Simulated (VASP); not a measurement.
Method: PBEsol GGA, VASP's PBE PAW potentials (set 64) (plane waves; VASP).

VASP input:

File POSCAR:
```
GaSb
1
    0.0000000000     3.0137680000     3.0137680000
    3.0137680000     0.0000000000     3.0137680000
    3.0137680000     3.0137680000     0.0000000000
Ga Sb
1 1
Direct
  0.0000000000   0.0000000000   0.0000000000
  0.2500000000   0.2500000000   0.2500000000
```

**INCAR**
```
SYSTEM = GaSb
LCHARG = .False.
ENCUT = 400
EDIFFG = -0.01   ! ionic stop
LREAL = .False.
LASPH = .True.   ! aspherical one-centre terms
LWAVE = .False.
SIGMA = 0.05   ! width (eV)
GGA = PS   ! PBEsol
ISIF = 3   ! ions, shape and volume
PREC = Accurate
ALGO = Normal   ! blocked Davidson
IBRION = 2   ! conjugate gradients
LMAXMIX = 4   ! l cut-off of mixed one-centre charges
ISMEAR = 0   ! Gaussian
NELM = 100   ! most electronic steps
NSW = 60
EDIFF = 1E-6   ! SCF stop (eV)
```

**KPOINTS**
```
Regular mesh
0
G
  7 7 7
```

POTCAR, in this order: Ga_d Sb (PBE.64 set). Program: vasp_std.

The resulting files:

File OSZICAR:
```
       N       E                     dE             d eps       ncg     rms          rms(c)
DAV:   1     0.722733143132E+02    0.72273E+02   -0.77819E+03   528   0.147E+03
DAV:   2    -0.284459738109E+01   -0.75118E+02   -0.73493E+02   565   0.289E+02
DAV:   3    -0.814430385858E+01   -0.52997E+01   -0.52793E+01   660   0.682E+01
DAV:   4    -0.823047139860E+01   -0.86168E-01   -0.86149E-01   565   0.984E+00
DAV:   5    -0.823298227008E+01   -0.25109E-02   -0.25108E-02   684   0.152E+00    0.335E+00
DAV:   6    -0.815097832153E+01    0.82004E-01   -0.10083E-01   680   0.628E+00    0.198E+00
DAV:   7    -0.812100509715E+01    0.29973E-01   -0.59232E-02   628   0.246E+00    0.378E-01
DAV:   8    -0.812109087769E+01   -0.85781E-04   -0.56116E-03   673   0.111E+00    0.109E-01
DAV:   9    -0.812136121594E+01   -0.27034E-03   -0.50292E-04   596   0.195E-01    0.364E-02
DAV:  10    -0.812135833479E+01    0.28811E-05   -0.21966E-05   651   0.424E-02    0.884E-03
DAV:  11    -0.812136917733E+01   -0.10843E-04   -0.12736E-05   570   0.278E-02    0.362E-03
DAV:  12    -0.812136942517E+01   -0.24784E-06   -0.46967E-07   410   0.696E-03
   1 F= -.81213694E+01 E0= -.81213694E+01  d E =-.812137E+01
       N       E                     dE             d eps       ncg     rms          rms(c)
DAV:   1    -0.859949912754E+01   -0.47813E+00   -0.67383E+00   680   0.507E+01    0.383E+00
DAV:   2    -0.823919246863E+01    0.36031E+00   -0.63359E-01   650   0.150E+01    0.181E+00
DAV:   3    -0.814430926051E+01    0.94883E-01   -0.14304E-01   680   0.678E+00    0.341E-01
DAV:   4    -0.813515960731E+01    0.91497E-02   -0.13810E-02   625   0.199E+00    0.126E-01
DAV:   5    -0.813446579561E+01    0.69381E-03   -0.93245E-04   618   0.440E-01    0.458E-02
DAV:   6    -0.813437138393E+01    0.94412E-04   -0.30505E-04   625   0.341E-01    0.164E-02
DAV:   7    -0.813437008911E+01    0.12948E-05   -0.47710E-05   659   0.126E-01    0.575E-03
DAV:   8    -0.813437069655E+01   -0.60743E-06   -0.47207E-06   590   0.271E-02
   2 F= -.81343707E+01 E0= -.81342576E+01  d E =-.130013E-01
       N       E                     dE             d eps       ncg     rms          rms(c)
DAV:   1    -0.817275876274E+01   -0.38389E-01   -0.49240E-01   675   0.126E+01    0.109E+00
DAV:   2    -0.814399657957E+01    0.28762E-01   -0.59911E-02   655   0.513E+00    0.494E-01
DAV:   3    -0.813713624644E+01    0.68603E-02   -0.78526E-03   680   0.152E+00    0.120E-01
DAV:   4    -0.813636080467E+01    0.77544E-03   -0.82257E-04   598   0.411E-01    0.374E-02
DAV:   5    -0.813630037345E+01    0.60431E-04   -0.55851E-05   641   0.995E-02    0.976E-03
DAV:   6    -0.813629902515E+01    0.13483E-05   -0.60907E-06   555   0.435E-02    0.347E-03
DAV:   7    -0.813629902509E+01    0.64574E-10   -0.61403E-07   295   0.737E-03
   3 F= -.81362990E+01 E0= -.81361734E+01  d E =-.149296E-01
```

### OUTCAR
```
------------------------ aborting loop because EDIFF is reached ----------------------------------------
  FORCE on cell =-STRESS in cart. coord.  units (eV):
  Direction    XX          YY          ZZ          XY          YZ          ZX
  --------------------------------------------------------------------------------------
  Total       -0.0032587     -0.0032587     -0.0032587      0.0000000      0.0000000      0.0000000
  in kB       -0.0916285     -0.0916285     -0.0916285      0.0000000      0.0000000      0.0000000
  external PRESSURE =      -0.0916285 kB  Pullay stress =       0.0000000 kB
  volume of cell :       56.98
      direct lattice vectors                 reciprocal lattice vectors
     0.000000000  3.054208948  3.054208948    -0.163708511  0.163708511  0.163708511
     3.054208948  0.000000000  3.054208948     0.163708511 -0.163708511  0.163708511
     3.054208948  3.054208948  0.000000000     0.163708511  0.163708511 -0.163708511
  FREE ENERGIE OF THE ION-ELECTRON SYSTEM (eV)
  ---------------------------------------------------
  free  energy   TOTEN  =        -8.1362990251 eV

  energy  without entropy=       -8.1360477979  energy(sigma->0) =       -8.13617341

 reached required accuracy - stopping structural energy minimisation
```
(Selected blocks of OUTCAR.)

CONTCAR:
```
GaSb
   1.00000000000000
     0.0000000000000000    3.0542089479095789    3.0542089479095789
     3.0542089479095789    0.0000000000000000    3.0542089479095789
     3.0542089479095789    3.0542089479095789    0.0000000000000000
  Ga              Sb
     1     1
Direct
     0.0000000000000000    0.0000000000000000    0.0000000000000000
     0.2500000000000000    0.2500000000000000    0.2500000000000000
```

OUTCAR:
```
 val. band max:        4.8050045529   @ k =   0.0000   0.0000   0.0000

 cond. band min:       5.1737342796   @ k =   0.4286   0.0000   0.0000


 Fermi energy:         4.8128310252

 k-point     1 :       0.0000    0.0000    0.0000
  band No.  band energies     occupation
      1     -10.2250      2.00000
      2     -10.2250      2.00000
      3     -10.2250      2.00000
      4     -10.1741      2.00000
      5     -10.1741      2.00000
      6      -6.7545      2.00000
      7       4.7825      1.60831
      8       4.7826      1.60825
      9       4.7826      1.60825
     10       4.8050      1.17519
     11       7.5362      0.00000
     12       7.5362      0.00000
     13       7.5362      0.00000

 k-point     2 :       0.1429    0.0000    0.0000
  band No.  band energies     occupation
      1     -10.2307      2.00000
      2     -10.2227      2.00000
      3     -10.2227      2.00000
      4     -10.1744      2.00000
      5     -10.1744      2.00000
      6      -6.5444      2.00000
      7       2.4546      2.00000
      8       4.4619      2.00000
      9       4.4619      2.00000
     10       5.7969      0.00000
     11       7.9701      0.00000
     12       7.9701      0.00000
     13       8.3847      0.00000

 k-point     3 :       0.2857    0.0000    0.0000
  band No.  band energies     occupation
      1     -10.2430      2.00000
      2     -10.2178      2.00000
      3     -10.2178      2.00000
      4     -10.1745      2.00000
      5     -10.1745      2.00000
      6      -5.9590      2.00000
      7       0.2002      2.00000
      8       3.9571      2.00000
      9       3.9571      2.00000
     10       5.4499      0.00000
     11       8.4778      0.00000
     12       8.4778      0.00000
     13      10.5008      0.00000

 k-point     4 :       0.4286    0.0000    0.0000
  band No.  band energies     occupation
      1     -10.2528      2.00000
      2     -10.2146      2.00000
      3     -10.2146      2.00000
...
```

Energy and stress use the plane-wave basis of the starting cell. Unless said otherwise, spin-orbit coupling is left out, though it shifts the bands of the heavy elements here.

The band edges printed in OUTCAR don't give the gap. The 18 valence electrons fill nine bands, so the "val. band max" at 4.8050 eV is really the bottom of the conduction band (band 10 at Γ), partly filled by the smearing. The valence top is at 4.7826 eV, also at Γ, so PBEsol nearly closes the gap of this semiconductor.

The structure was generated: GaSb was put into the zinc blende type (F-43m), its known phase at ambient conditions. This run relaxes it. Symmetry was kept, so distortions that lower it aren't found.
